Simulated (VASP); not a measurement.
# NaTeO3 (Pm-3m) in VASP: notebook, part 2 of 2

VASP 6.6.1.

### 3 Single point, r2SCAN

This run uses another cell than the first one, of 13.05 Å³/atom.

POSCAR

```
NaTeO3
1.0
    4.0262671116      0.0000000000      0.0000000000
    0.0000000000      4.0262671116      0.0000000000
    0.0000000000      0.0000000000      4.0262671116
Na Te O
1 1 3
Direct
    0.0000000000      0.0000000000      0.0000000000
    0.5000000000      0.5000000000      0.5000000000
    0.5000000000      0.5000000000      0.0000000000
    0.0000000000      0.5000000000      0.5000000000
    0.5000000000      0.0000000000      0.5000000000
```

INCAR.step1

```
SYSTEM = NaTeO3
ALGO = Normal
EDIFF = 1E-4
ENCUT = 520
GGA = PE
ISMEAR = -1
LASPH = .True.
LCHARG = .False.
LREAL = .False.
LWAVE = .True.
NBANDS = 24
NELM = 80
PREC = Accurate
SIGMA = 0.05
```

INCAR.step2

```
SYSTEM = NaTeO3
ALGO = Normal
EDIFF = 1E-7
ENCUT = 520
ISIF = 2
ISMEAR = -1
ISTART = 1
LASPH = .True.
LCHARG = .False.
LMIXTAU = .True.
LREAL = .False.
LWAVE = .False.
METAGGA = R2SCAN
NBANDS = 24
NELM = 80
PREC = Accurate
SIGMA = 0.05
```

KPOINTS

```
k-points
0
Gamma
  6 6 6
  0 0 0
```

Potentials or basis: VASP PAW PBE potentials, release 64 (Na_pv, Te, O).

The run is started by

```sh
> cat potpaw_PBE.64/Na_pv/POTCAR potpaw_PBE.64/Te/POTCAR potpaw_PBE.64/O/POTCAR > POTCAR
> cp INCAR.step1 INCAR
> mpirun -np 1 vasp_std > vasp.out
> cp INCAR.step2 INCAR
> mpirun -np 1 vasp_std > vasp.out
```

OUTCAR:

```text
SYSTEM = NaTeO3
   EDIFF = 1E-7
   ENCUT = 520
   ISIF = 2
   ISMEAR = -1
   ISTART = 1
   LASPH = .True.
   LREAL = .False.
   METAGGA = R2SCAN
   NELM = 80
   PREC = Accurate

 ion  position               nearest neighbor table
   1  0.000  0.000  0.000-
   2  0.500  0.500  0.500-   3 2.01   4 2.01   5 2.01   3 2.01   5 2.01   4 2.01
   3  0.500  0.500  0.000-   2 2.01   2 2.01
   4  0.000  0.500  0.500-   2 2.01   2 2.01
   5  0.500  0.000  0.500-   2 2.01   2 2.01

  LATTYP: Found a simple cubic cell.
[... 734 lines left out ...]
  --------------------------------------------------------------------------------------
  -------------------------------------------------------------------------------------
  Total       -0.3207546     -0.3207546     -0.3207546      0.0000000      0.0000000      0.0000000
  in kB       -7.8736420     -7.8736420     -7.8736420      0.0000000      0.0000000      0.0000000
  external PRESSURE =      -7.8736420 kB  Pullay stress =       0.0000000 kB

 VOLUME and BASIS-vectors are now :
 -----------------------------------------------------------------------------
  energy-cutoff  :      520.00
  volume of cell :       65.27
      direct lattice vectors                 reciprocal lattice vectors
     4.026267112  0.000000000  0.000000000     0.248369016  0.000000000  0.000000000
     0.000000000  4.026267112  0.000000000     0.000000000  0.248369016  0.000000000
     0.000000000  0.000000000  4.026267112     0.000000000  0.000000000  0.248369016

 POSITION                                       TOTAL-FORCE (eV/Angst)
 -----------------------------------------------------------------------------------
      0.00000      0.00000      0.00000         0.000000      0.000000      0.000000
      2.01313      2.01313      2.01313         0.000000      0.000000      0.000000
      2.01313      2.01313      0.00000         0.000000      0.000000      0.000000
      0.00000      2.01313      2.01313         0.000000      0.000000      0.000000
      2.01313      0.00000      2.01313         0.000000      0.000000      0.000000
 -----------------------------------------------------------------------------------
    total drift:                                0.000000      0.000000     -0.000000

  FREE ENERGIE OF THE ION-ELECTRON SYSTEM (eV)
  ---------------------------------------------------
  free  energy   TOTEN  =       -53.3298018168 eV

  energy  without entropy=      -53.3184583548  energy(sigma->0) =      -53.32413009
```

OUTCAR.step1:

```text
SYSTEM = NaTeO3
   EDIFF = 1E-4
   ENCUT = 520
   GGA = PE
   ISMEAR = -1
   LASPH = .True.
[... 765 lines left out ...]
      2.01313      2.01313      0.00000         0.000000      0.000000      0.000000
      0.00000      2.01313      2.01313         0.000000      0.000000      0.000000
      2.01313      0.00000      2.01313         0.000000      0.000000      0.000000
 -----------------------------------------------------------------------------------
    total drift:                                0.000000      0.000000     -0.000000

  FREE ENERGIE OF THE ION-ELECTRON SYSTEM (eV)
  ---------------------------------------------------
  free  energy   TOTEN  =       -25.1484650242 eV

  energy  without entropy=      -25.1367988397  energy(sigma->0) =      -25.14263193
```

OSZICAR.step1:

```text
N       E                     dE             d eps       ncg     rms          rms(c)
DAV:   1     0.279937984893E+03    0.27994E+03   -0.15076E+04   960   0.134E+03
DAV:   2    -0.552396024774E+01   -0.28546E+03   -0.26097E+03  1104   0.378E+02
DAV:   3    -0.297105003916E+02   -0.24187E+02   -0.23356E+02  1240   0.107E+02
DAV:   4    -0.301822540877E+02   -0.47175E+00   -0.46984E+00  1048   0.156E+01
DAV:   5    -0.301921530346E+02   -0.98989E-02   -0.98925E-02  1256   0.227E+00    0.294E+01
DAV:   6    -0.252255904446E+02    0.49666E+01   -0.13766E+01  1064   0.290E+01    0.132E+01
DAV:   7    -0.251772019167E+02    0.48389E-01   -0.91499E-01  1112   0.552E+00    0.173E+01
DAV:   8    -0.251748406970E+02    0.23612E-02   -0.14582E-02  1344   0.750E-01    0.178E+01
DAV:   9    -0.252661726845E+02   -0.91332E-01   -0.28047E-01  1136   0.345E+00    0.427E+01
DAV:  10    -0.251565020975E+02    0.10967E+00   -0.44009E-01  1152   0.448E+00    0.226E+01
DAV:  11    -0.251503845590E+02    0.61175E-02   -0.34477E-02  1088   0.112E+00    0.684E+00
DAV:  12    -0.251485690902E+02    0.18155E-02   -0.38774E-03  1096   0.425E-01    0.316E+00
DAV:  13    -0.251484373013E+02    0.13179E-03   -0.98060E-04  1080   0.239E-01    0.836E-02
DAV:  14    -0.251484650242E+02   -0.27723E-04   -0.72041E-05   528   0.592E-02
   1 F= -.25148465E+02 E0= -.25142632E+02  d E =-.116662E-01
```

Wall time 89 s (1 thread of AMD EPYC 9R45 (Zen 5), shared host); peak memory 0.16 GiB.

Results:

* Free energy: -53.3298 eV
* Pressure: -0.8 GPa
* Band gap on the k mesh: zero (an odd number of electrons rules out a gap without spin polarisation)

Caveat: the PAW data sets were made with another functional, which shifts forces and pressure a little; spin-orbit coupling is left out, which moves the levels of the heavy elements; an odd number of electrons without spin polarisation forces a metal; a magnetic or distorted state may lie lower.

### 4 Single point, r2SCAN

This run uses another cell than the first one, of 13.25 Å³/atom.

Edit POSCAR of step 3 so:

```diff
@@ -2,5 +2,5 @@
 1.0
-    4.0262671116      0.0000000000      0.0000000000
-    0.0000000000      4.0262671116      0.0000000000
-    0.0000000000      0.0000000000      4.0262671116
+    4.0462986209      0.0000000000      0.0000000000
+    0.0000000000      4.0462986209      0.0000000000
+    0.0000000000      0.0000000000      4.0462986209
 Na Te O
```

INCAR.step1

```
SYSTEM = NaTeO3
  PREC = Accurate
  ENCUT = 520
  ISMEAR = -1
  SIGMA = 0.05
  LREAL = .False.
  LASPH = .True.
  NELM = 80
  NBANDS = 24
  GGA = PE
  ALGO = Normal
  EDIFF = 1E-4
  LWAVE = .True.
  LCHARG = .False.
```

INCAR.step2

```
SYSTEM = NaTeO3
  PREC = Accurate
  ENCUT = 520
  EDIFF = 1E-6
  ISMEAR = -1
  SIGMA = 0.05
  LREAL = .False.
  LASPH = .True.
  NELM = 80
  ALGO = Normal
  ISIF = 2
  LWAVE = .False.
  LCHARG = .False.
  METAGGA = R2SCAN
  LMIXTAU = .True.
  NBANDS = 24
  ISTART = 1
```

KPOINTS

```
regular mesh
0
Gamma
  6 6 6
  0 0 0
```

The run is started by

```sh
> cat potpaw_PBE.64/Na_pv/POTCAR potpaw_PBE.64/Te/POTCAR potpaw_PBE.64/O/POTCAR > POTCAR
> cp INCAR.step1 INCAR
> mpirun -np 1 vasp_std > vasp.out
> cp INCAR.step2 INCAR
> mpirun -np 1 vasp_std > vasp.out
```

Wall time 87 s (1 thread of AMD EPYC 9R45 (Zen 5), shared host); peak memory 0.16 GiB.

The run converged. Its results:

```
Free energy            : -53.3194 eV
Pressure               : -3.0 GPa
Band gap on the k mesh : zero (an odd number of electrons rules out a gap without spin polarisation)
```

Levels at points of the mesh, in eV from the Fermi level:
```csv
k point,band 12,band 13,band 14,band 15,band 16,band 17,band 18,band 19
"(0.00, 0.00, 0.00)",-3.19,-3.19,-3.02,-3.02,-3.02,3.81,9.62,9.62
"(0.50, 0.00, 0.00)",-3.56,-3.33,-3.11,-3.11,-0.08,5.12,6.74,7.20
"(0.50, 0.50, 0.00)",-4.14,-3.54,-3.54,-1.97,2.43,3.86,3.86,7.49
"(0.50, 0.50, 0.50)",-4.35,-1.96,-1.96,-1.96,2.48,2.48,2.48,4.73
```

Caveat: the PAW data sets were made with another functional, which shifts forces and pressure a little; spin-orbit coupling is left out, which moves the levels of the heavy elements; an odd number of electrons without spin polarisation forces a metal; a magnetic or distorted state may lie lower.

### 5 The runs side by side

| cell | gap on the mesh (eV) | pressure (GPa) |
| --- | --- | --- |
| a = 4.006 Å, 5 atoms | none | 1.5 |
| a = 4.026 Å, 5 atoms | none | -0.8 |
| a = 4.046 Å, 5 atoms | none | -3.0 |

Alike in all rows: task single point; level r2SCAN; potentials or basis VASP PAW PBE potentials, release 64 (Na_pv, Te, O); no spin polarisation; k mesh 6 × 6 × 6; cutoff (eV) 520; smearing fermi-dirac 0.05 eV.

Caveats: the PAW data sets were made with another functional, which shifts forces and pressure a little; spin-orbit coupling is left out, which moves the levels of the heavy elements; an odd number of electrons without spin polarisation forces a metal; a magnetic or distorted state may lie lower.

Total energies depend on the potentials used, so only differences within one code and one set of settings carry meaning.
